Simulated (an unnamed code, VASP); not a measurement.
## Cross-check of Al (110) between VASP and the unnamed code

Aim: how closely do two programs agree when they are given the same cell, functional and k mesh? The cell is taken from a series of runs on this material, whose earlier steps may have relaxed, scaled, displaced or heated it; both programs get it as it stands.

Method: plane waves, with VASP 6.6.1 beside it; HSE06, in the unnamed code.

## 1. The structure

The cell holds 5 atoms: 5 Al. Cell: a = 2.864 Å, b = 4.050 Å, c = 18.728 Å, α = 90.0°, β = 90.0°, γ = 90.0°. Vacuum lies along c.

## 2. The unnamed code: single point, HSE06

The unnamed code runs on its default PAW (the set named soft_2) files.

A single point takes one fixed geometry, so differences don't come from the geometry; what else differs is listed under the comparison.

Input file input.yaml:

```yaml
crystal:
  lattice:
    - [2.8637824638, 0.0, 0.0]
    - [0.0, 4.05, 0.0]
    - [0.0, 0.0, 18.7275649276]
  atoms:
    - { symbol: Al, position: [0.0, 0.0, 0.3470819631] }
    - { symbol: Al, position: [0.5, 0.5, 0.4235409816] }
    - { symbol: Al, position: [0.0, 0.0, 0.5] }
    - { symbol: Al, position: [0.5, 0.5, 0.5764590184] }
    - { symbol: Al, position: [0.0, 0.0, 0.6529180369] }
hamiltonian:
  xc: hse06
kpoints:
  mp_grid: { grid: [8, 6, 1] }
scf:
  occupations: { method: fermi_dirac, width: 0.1 }
  convergence: { dr2_threshold: 1.0e-09 }
efield:
  axis: 3
  dipole_correction: true
output:
  write_potential: true
  write_density: true
  volumetric_format: npy
```

Started as:

```sh
> dft run input.yaml --threads 2 --pin off --max-ram 4096MiB --backend cpu --events-out ev --progress --plain --runs-dir out
```

Numbers of over 12 decimals in the logs are rounded to 6 here.

What it wrote:

```text
Engine: dft, aarch64-unknown-linux-gnu
Pseudopotentials: kind: paw
Pseudopotential: Al, paw, valence charge 3, recommended cutoff 420 eV (normal), Al.paw
Functional definition: HSE06
  parameter a = 0.25
  parameter omega = 0.11/bohr
  exchange = pbe_x - a*pbe_x_sr(omega) + a*exact_x_sr(omega)
  correlation = pbe_c
Crystal: 5 atoms, lattice volume = 217.208 Å³
Basis set: ecut = 420 eV, 4267 PW (Γ)
Bands: 13, of which v1, the nominal top of the filled ones, is band 8 counted from 1 (7 counted from 0)
Symmetry: 4 space group operations
k-points: 20 of 48
Non-local potential: Al, projectors of the file, l = 0: 2, l = 1: 2, l = 2: 1
PAW form: soft (Blöchl's): semilocal exchange-correlation on the pseudo side does not see the compensation charge
PAW frozen core: Al, regenerated for the run's functional, and the local potential with it (the file was generated under x = pbe(κ = 0.804, μ = 0.219515), c = pbe(β = 0.066725))
PAW one-centre angular grid: Al, 110 points (default); XC on 64 Gauss nodes
Initial density: superposition of atomic densities (neutral atoms: chi_scale 0, normalization atom), corrected by the library's trained network
Initial wavefunctions: pseudopotential atomic-orbital guess
Functional: x = pbe(κ = 0.804, μ = 0.219515), c = pbe(β = 0.066725), warm-up for x = pbe(κ = 0.804, μ = 0.219515) + 0.25 (exact − pbe) at short range (hse, ω = 0.207870 Å⁻¹), c = pbe(β = 0.066725); HSE06 as pw.x's `hse` composes it (authors' and Libxc's form: `xc: wpbeh`)
SCF iter   1: F=—  HF=-2686.093272 eV  |F-HF|=—  |Δ(HF+E_count)|=         —  Δρ=1.60e-3  dr2=2.83e-2  ethr=1.77e-3  p=0.000 e·Å  D=2.33e-14 V/Å  ΔV_dip=-0.00 eV  dr2_dipole=5.26e-9  V_vac-E_F(+/−)=3.96/3.96 eV  ⟨swp⟩=12.1  Hψ=1782  notcnv=1
efield: sawtooth ramp at fractional position 0.9500 (placed from the atoms, in the widest stretch of the axis that holds none; the zero of the levels goes with the place), width 0.1000; the density the first Hamiltonian is built on has a dipole p = 0.000 e·Å; the dipole correction subtracts the counter field D = 2.33e-14 V/Å, which shifts the + side's vacuum level by -0.00 eV against the − side's; the planar-averaged density in the ramp window peaks in size at 9.9e-5 e/Å³
preconditioner: auto → none  [metal: Δε(μ)=0.187 eV  Ē_g=6.214 eV  σ=0.100 eV  W_gap=0.41  n_scr=20 (ndim 8)  ℏωp=9.8 eV  f_vac=0.451  D(μ)=2.40/eV (n_scr^D=8)  sad-step TF]
SCF iter   2: F=—  HF=-2686.092106 eV  |F-HF|=—  |Δ(HF+E_count)|=   1.17e-3  Δρ=9.30e-4  dr2=8.77e-3  ethr=1.89e-4  p=0.000 e·Å  D=1.18e-7 V/Å  ΔV_dip=-0.00 eV  dr2_dipole=2.36e-10  V_vac-E_F(+/−)=3.95/3.95 eV  ⟨swp⟩=4.3  Hψ=547  notcnv=0  defer=2  κ⁻¹=1.0e0(r=1)
iter 3 solved again at ethr=1.63e-6 eV; its pass at ethr=5.85e-5 eV (dr2=2.45e-4 eV) is discarded
SCF iter   3: F=—  HF=-2686.091513 eV  |F-HF|=—  |Δ(HF+E_count)|=   5.94e-4  Δρ=2.08e-4  dr2=2.42e-4  ethr=1.63e-6  p=0.000 e·Å  D=3.30e-5 V/Å  ΔV_dip=-0.00 eV  dr2_dipole=1.78e-6  V_vac-E_F(+/−)=3.91/3.91 eV  ⟨swp⟩=5.0  Hψ=1252  notcnv=0  defer=1  κ⁻¹=3.1e-2(r=2)
SCF iter   4: F=—  HF=-2686.091532 eV  |F-HF|=—  |Δ(HF+E_count)|=   1.98e-5  Δρ=1.36e-4  dr2=5.74e-4  ethr=1.61e-6  p=-0.001 e·Å  D=-6.73e-4 V/Å  ΔV_dip=0.01 eV  dr2_dipole=2.88e-4  V_vac-E_F(+/−)=3.92/3.90 eV  ⟨swp⟩=2.9  Hψ=475  notcnv=0  defer=1  κ⁻¹=2.3e-2(r=3)
SCF iter   5: F=—  HF=-2686.091621 eV  |F-HF|=—  |Δ(HF+E_count)|=   8.88e-5  Δρ=1.82e-4  dr2=2.21e-3  ethr=1.61e-6  p=0.002 e·Å  D=1.52e-3 V/Å  ΔV_dip=-0.03 eV  dr2_dipole=1.36e-3  V_vac-E_F(+/−)=3.89/3.92 eV  ⟨swp⟩=2.9  Hψ=470  notcnv=0  defer=1  κ⁻¹=5.0e-3(r=4)
SCF iter   6: F=—  HF=-2686.091554 eV  |F-HF|=—  |Δ(HF+E_count)|=   6.67e-5  Δρ=5.42e-5  dr2=4.59e-5  ethr=1.61e-6  p=-0.000 e·Å  D=-4.37e-5 V/Å  ΔV_dip=0.00 eV  dr2_dipole=2.04e-7  V_vac-E_F(+/−)=3.91/3.91 eV  ⟨swp⟩=3.2  Hψ=486  notcnv=0  defer=2  κ⁻¹=8.9e-4(r=5)
SCF iter   7: F=—  HF=-2686.091564 eV  |F-HF|=—  |Δ(HF+E_count)|=   9.68e-6  Δρ=1.03e-5  dr2=1.12e-6  ethr=3.06e-7  p=0.000 e·Å  D=2.82e-5 V/Å  ΔV_dip=-0.00 eV  dr2_dipole=2.62e-10  V_vac-E_F(+/−)=3.91/3.91 eV  ⟨swp⟩=3.7  Hψ=505  notcnv=0  defer=2  κ⁻¹=2.9e-5(r=6)
SCF iter   8: F=—  HF=-2686.091562 eV  |F-HF|=—  |Δ(HF+E_count)|=   1.88e-6  Δρ=5.70e-6  dr2=1.44e-7  ethr=7.49e-9  p=-0.000 e·Å  D=-1.64e-6 V/Å  ΔV_dip=0.00 eV  dr2_dipole=1.30e-9  V_vac-E_F(+/−)=3.91/3.91 eV  ⟨swp⟩=4.7  Hψ=710  notcnv=0  defer=1  κ⁻¹=8.3e-6(r=7)
SCF iter   9: F=—  HF=-2686.091563 eV  |F-HF|=—  |Δ(HF+E_count)|=   6.24e-7  Δρ=4.00e-6  dr2=2.29e-7  ethr=9.63e-10  p=0.000 e·Å  D=5.17e-6 V/Å  ΔV_dip=-0.00 eV  dr2_dipole=1.18e-9  V_vac-E_F(+/−)=3.91/3.91 eV  ⟨swp⟩=4.0  Hψ=601  notcnv=0  κ⁻¹=3.1e-6(r=8)
[...]
SCF iter   8: F=—  HF=-2687.715074 eV  |F-HF|=—  |Δ(HF+E_count)|=   8.28e-5  Δρ=4.01e-5  dr2=4.77e-6  ethr=3.10e-8  p=-0.000 e·Å  D=-9.91e-6 V/Å  ΔV_dip=0.00 eV  dr2_dipole=1.40e-8  V_vac-E_F(+/−)=3.90/3.90 eV  ⟨swp⟩=4.7  Hψ=797  notcnv=0  κ⁻¹=5.4e-5(r=5)
SCF iter   9: F=-2687.715073 eV  HF=-2687.715073 eV  |F-HF|=6.26e-8  |Δ(HF+E_count)|=   1.10e-6  Δρ=7.44e-6  dr2=8.43e-7  ethr=2.69e-8  p=0.000 e·Å  D=2.47e-5 V/Å  ΔV_dip=-0.00 eV  dr2_dipole=1.34e-9  V_vac-E_F(+/−)=3.90/3.90 eV  ⟨swp⟩=2.0  Hψ=434  notcnv=0
[...]
hybrid outer 1: dexx = +3.477e-3 eV, tail = 2.85e-6 eV
Exchange kernel: α = 0.2500, screened, ω = 0.2079 Å⁻¹, Wigner–Seitz truncation, v(0) = 1045.7371 eV·Å³, q-mesh 8×6×1, nearest image of the exchange supercell L = 18.73 Å, pair-density grid 15×18×72, without the augmentation charges, whose exchange is taken in its separable form by FFT convolution over the k-point mesh (sized by the pseudopotential files, 20×30×128 at the most), smooth part of the exact exchange by density-matrix convolution
Frozen-core exchange: fock
SCF iter   1: F=—  HF=-2687.715064 eV  |F-HF|=—  |Δ(HF+E_count)|=         —  Δρ=6.34e-6  dr2=4.78e-7  ethr=9.51e-8  p=-0.000 e·Å  D=-7.83e-6 V/Å  ΔV_dip=0.00 eV  dr2_dipole=1.84e-9  V_vac-E_F(+/−)=3.90/3.90 eV  ⟨swp⟩=9.0  Hψ=965  notcnv=0
efield: sawtooth ramp at fractional position 0.9500 (kept from the solve that this one continues, or follows in the run), width 0.1000; the density the first Hamiltonian is built on has a dipole p = -0.000 e·Å; the dipole correction subtracts the counter field D = -7.83e-6 V/Å, which shifts the + side's vacuum level by +0.00 eV against the − side's; the planar-averaged density in the ramp window peaks in size at 1.5e-5 e/Å³
preconditioner: auto → none  [metal: Δε(μ)=0.072 eV  Ē_g=7.044 eV  σ=0.100 eV  W_gap=0.18  n_scr=20 (ndim 8)  ℏωp=9.8 eV  f_vac=0.449  D(μ)=1.85/eV (n_scr^D=6)]
SCF iter   2: F=—  HF=-2687.715064 eV  |F-HF|=—  |Δ(HF+E_count)|=   4.49e-7  Δρ=1.00e-5  dr2=4.42e-6  ethr=2.79e-9  p=-0.000 e·Å  D=-3.55e-5 V/Å  ΔV_dip=0.00 eV  dr2_dipole=7.27e-7  V_vac-E_F(+/−)=3.90/3.90 eV  ⟨swp⟩=4.5  Hψ=628  notcnv=0  κ⁻¹=1.0e0(r=1)
SCF iter   3: F=—  HF=-2687.715064 eV  |F-HF|=—  |Δ(HF+E_count)|=   2.11e-7  Δρ=7.13e-6  dr2=3.87e-6  ethr=2.79e-9  p=0.000 e·Å  D=7.50e-5 V/Å  ΔV_dip=-0.00 eV  dr2_dipole=2.38e-6  V_vac-E_F(+/−)=3.90/3.90 eV  ⟨swp⟩=4.0  Hψ=544  notcnv=0  κ⁻¹=9.5e-2(r=2)
iter 4 solved again at ethr=1.45e-10 eV; its pass at ethr=2.79e-9 eV (dr2=2.18e-8 eV) is discarded
SCF iter   4: F=—  HF=-2687.715064 eV  |F-HF|=—  |Δ(HF+E_count)|=   2.30e-7  Δρ=2.59e-6  dr2=4.49e-8  ethr=1.45e-10  p=-0.000 e·Å  D=-1.31e-6 V/Å  ΔV_dip=0.00 eV  dr2_dipole=2.73e-9  V_vac-E_F(+/−)=3.90/3.90 eV  ⟨swp⟩=4.5  Hψ=999  notcnv=0  κ⁻¹=3.2e-4(r=3)
eigensolver tolerance schedule calibrated: the retry pair's looser diagonalisation under-reported the residual by θ = 0.14 (0.11/decade); ethr = c·dr2/N_el runs at the constant in force after the calibration composes with the one it found (an armed cap, an earlier calibration), c = 8.5e-2
SCF iter   5: F=—  HF=-2687.715064 eV  |F-HF|=—  |Δ(HF+E_count)|=   1.13e-7  Δρ=1.95e-6  dr2=1.95e-8  ethr=1.43e-10  p=-0.000 e·Å  D=-6.24e-6 V/Å  ΔV_dip=0.00 eV  dr2_dipole=8.20e-10  V_vac-E_F(+/−)=3.90/3.90 eV  ⟨swp⟩=4.2  Hψ=661  notcnv=0  κ⁻¹=3.2e-4(r=3)
SCF iter   6: F=—  HF=-2687.715064 eV  |F-HF|=—  |Δ(HF+E_count)|=   3.85e-9  Δρ=3.32e-7  dr2=1.45e-9  ethr=9.94e-11  p=0.000 e·Å  D=7.64e-7 V/Å  ΔV_dip=-0.00 eV  dr2_dipole=3.48e-13  V_vac-E_F(+/−)=3.90/3.90 eV  ⟨swp⟩=2.0  Hψ=435  notcnv=0  κ⁻¹=4.4e-5(r=4)
SCF iter   7: F=-2687.715064 eV  HF=-2687.715064 eV  |F-HF|=4.38e-10  |Δ(HF+E_count)|=   5.24e-9  Δρ=2.41e-7  dr2=3.91e-10  ethr=3.67e-12  p=0.000 e·Å  D=6.63e-7 V/Å  ΔV_dip=-0.00 eV  dr2_dipole=1.42e-10  V_vac-E_F(+/−)=3.90/3.90 eV  ⟨swp⟩=4.7  Hψ=775  notcnv=0
SCF 3 converged in 7 iterations: F = -2687.715064 eV  dr2 = 3.91e-10
hybrid outer 2: dexx = +1.540e-7 eV, tail = 9.14e-10 eV, Δε = 8.55e-4 eV (about 2.01e-5 eV left of the loop's levels)
WARN: The output density's exchange-correlation potential varies sharply where the density is thin. Do not read a vacuum level from v_tot or v_xc, or from such a field of the output density. On a cell that repeats whose density bears no net charge and no dipole along the vacuum's axis use v_es (v_loc + v_h of the components); under efield.dipole_correction with no amplitude use v_es + v_field, which holds any externa [...]
hybrid SCF converged: 2 outer / 16 inner (+12 warm-up), last move |dexx| = 1.54e-7 eV, tail = 9.14e-10 eV
Stability not checked: this state was not tested for a lower state beside it, because the functional holds exact exchange (a hybrid, or Hartree-Fock), whose exchange loop this test does not read (fock_operator; see scf.lower_state_search)
Free energy (F): -2687.715064 eV
Frozen-core exchange: fock
Harris-Foulkes:  -2687.715064 eV  (|F-HF|=4.38e-10)
Internal energy: -2687.651927 eV  (E = F + TS)
E sigma→0 (E₀):  -2687.683496 eV
Entropy (-TS):   -0.063137 eV (-12.627 meV/atom)
Fermi energy:    0.712756 eV
Dipole field:    D = -0.000015 V/Å  (p = -0.000018 e·Å, saw-weighted, corrected)
Work function:   Φ+ = 3.8985 eV   Φ− = 3.8983 eV
Levels:          The Fermi level and band energies are counted from a zero that moves with the ramp; work functions are not
Vacuum region:   at the solve's end the planar-averaged density reaches 1.50e-5 e/Å³ inside the ramp window [0.8966, 0.1034] (bound 1e-5 e/Å³)
--- Per-component energies (eV) ---
  E_band       = -59.681045
  E_kinetic    = 106.709886
  E_local      = -1999.177971  (includes V_loc(G=0)·N_el)
  E_nonlocal   = 50.720227
  E_hartree    = 973.698103
  E_xc         = -159.899491
  E_vxc        = -115.283571  (∫ρ·V_xc dr)
  E_exx        = -16.031604  (= α·E_x^exact, valence–valence)
  E_paw        = -2355.673619  (= ΣΔE_a)
  E_vpaw       = -17.982537  (= ΣTr[D̂ρ^β])
  E_aug_tail   = -0.000010  (compensation charges beyond the density's cutoff)
  E_efield     = 0.000000  (sawtooth field / dipole correction)
  E_vefield    = 0.000000  (∫n·V_field dr)
  E_ewald      = 712.226792
  E_core_change = -0.224240  (= ΣΔE_core)
  E_smearing   = -0.063137  (= −TS)
  E_closure    = -0.000000  (closes the sum)
  Σ components = -2687.715064   (vs F -2687.715064, Δ=4.55e-13)
--- Band table (eV; the first three rows and the last of 20) ---
  k-point 0: bands = [... 4 lower, -2.0908, -0.4017, -0.2329, -0.2056, 1.6592, 2.6646, 2.8599, 4.0532, ... 1 higher]
  k-point 1: bands = [... 4 lower, -3.2707, -2.2161, -0.4453, 1.1105, 2.4073, 2.8941, 4.0014, 4.3021, ... 1 higher]
  k-point 2: bands = [... 4 lower, -4.9065, -2.3070, -2.0235, 1.0934, 1.7173, 3.9030, 4.7840, 5.2504, ... 1 higher]
  k-point 19: bands = [... 4 lower, -2.2853, -2.2542, -2.0737, -0.7335, -0.2587, 1.0980, 1.5015, 1.6781, ... 1 higher]
```

Wall time 2 min (2 threads of Arm Neoverse N1, shared host); peak memory 3.6 GiB.

The column dr2 measures how far the density is from self-consistency, as an energy; F and HF (Harris–Foulkes) agree once it is small.

## 3. VASP: single point, HSE06

The same cell, functional, mesh and smearing now go to VASP, with its own data sets.

Lines of VASP's logs that name or quote its potential files are left out.

The run reads the wave functions of an earlier VASP run, which isn't shown here.

Input file INCAR:

```
SYSTEM = Al
PREC = Accurate
ENCUT = 400
EDIFF = 1E-06
NELM = 100
ISMEAR = -1
SIGMA = 0.1
LREAL = .FALSE.
ALGO = Normal
LHFCALC = .TRUE.
AEXX = 0.25
GGA = PE
HFSCREEN = 0.208
LASPH = .TRUE.
NBANDS = 13
PRECFOCK = Fast
LORBIT = 11
LWAVE = .FALSE.
LCHARG = .FALSE.
KPAR = 4
NCORE = 2
ISIF = 2
LDIPOL = .TRUE.
IDIPOL = 3
DIPOL = 0.5 0.5 0.5
LVHAR = .TRUE.
```

Input file POSCAR:

```
Al
1.0
    2.8637824638      0.0000000000      0.0000000000
    0.0000000000      4.0500000000      0.0000000000
    0.0000000000      0.0000000000     18.7275649276
Al
5
Direct
    0.0000000000      0.0000000000      0.3470819631
    0.5000000000      0.5000000000      0.4235409816
    0.0000000000      0.0000000000      0.5000000000
    0.5000000000      0.5000000000      0.5764590184
    0.0000000000      0.0000000000      0.6529180369
```

Input file KPOINTS:

```
Automatic mesh
0
Gamma
8 6 1
0 0 0
```

Potentials, in the order of the species: Al (PBE family, release 64).

Started as:

```sh
> mpirun -np 8 vasp_std
```

What it wrote:

```text
[banner, memory and clock lines left out]
running    8 mpi-ranks, on    1 nodes
 distrk:  each k-point on    2 cores,    4 groups
 distr:  one band on    2 cores,    1 groups

 POSCAR found type information on POSCAR Al
 POSCAR found :  1 types and       5 ions
 LDA part: xc-table for (Slater+PW92), standard interpolation
 found WAVECAR, reading the header
 POSCAR, INCAR and KPOINTS ok, starting setup
 FFT: planning ... GRIDC
 FFT: planning ... GRID_SOFT
 FFT: planning ... GRID
 reading WAVECAR
 the WAVECAR file was read successfully
 initial charge from wavefunction
 entering main loop
       N       E                     dE             d eps       ncg     rms          rms(c)
DAV:   1    -0.189947763468E+02   -0.18995E+02   -0.18801E+00   735   0.719E+00    0.201E+01
DAV:   2    -0.190022779094E+02   -0.75016E-02   -0.19570E-02   748   0.106E+00    0.131E+01
DAV:   3    -0.190002906820E+02    0.19872E-02   -0.12563E-03   810   0.201E-01    0.811E+00
DAV:   4    -0.189994597261E+02    0.83096E-03   -0.15973E-04   596   0.678E-02    0.475E+00
DAV:   5    -0.189991608881E+02    0.29884E-03   -0.73531E-05   669   0.437E-02    0.273E+00
DAV:   6    -0.189990587397E+02    0.10215E-03   -0.34834E-05   819   0.298E-02    0.152E+00
DAV:   7    -0.189990242078E+02    0.34532E-04   -0.86662E-06   744   0.146E-02    0.865E-01
DAV:   8    -0.189990122515E+02    0.11956E-04   -0.29600E-06   594   0.907E-03    0.495E-01
DAV:   9    -0.189990082003E+02    0.40512E-05   -0.10199E-06   395   0.686E-03    0.288E-01
DAV:  10    -0.189990068062E+02    0.13941E-05   -0.80043E-07   423   0.664E-03    0.163E-01
DAV:  11    -0.189990064802E+02    0.32600E-06   -0.48514E-07   385   0.587E-03
   1 F= -.18999006E+02 E0= -.18967539E+02  d E =-.629353E-01
```

(Part 1 of 2 ends here.)

[Lines on the potential files, build, host, timing and source positions are cut from VASP's logs without a mark.]

[Logs are printed without paths, hosts, clocks, repeated set-up lines and the standing remarks that a program may print on its own settings, such as how far it seeks lower states.]

[Hosts, paths, dates, database ids (printed as entryN), source tags and the programs' standing remarks are cut or masked in the printed files.]

[VASP runs that did not converge can be left out without a line of their own.]
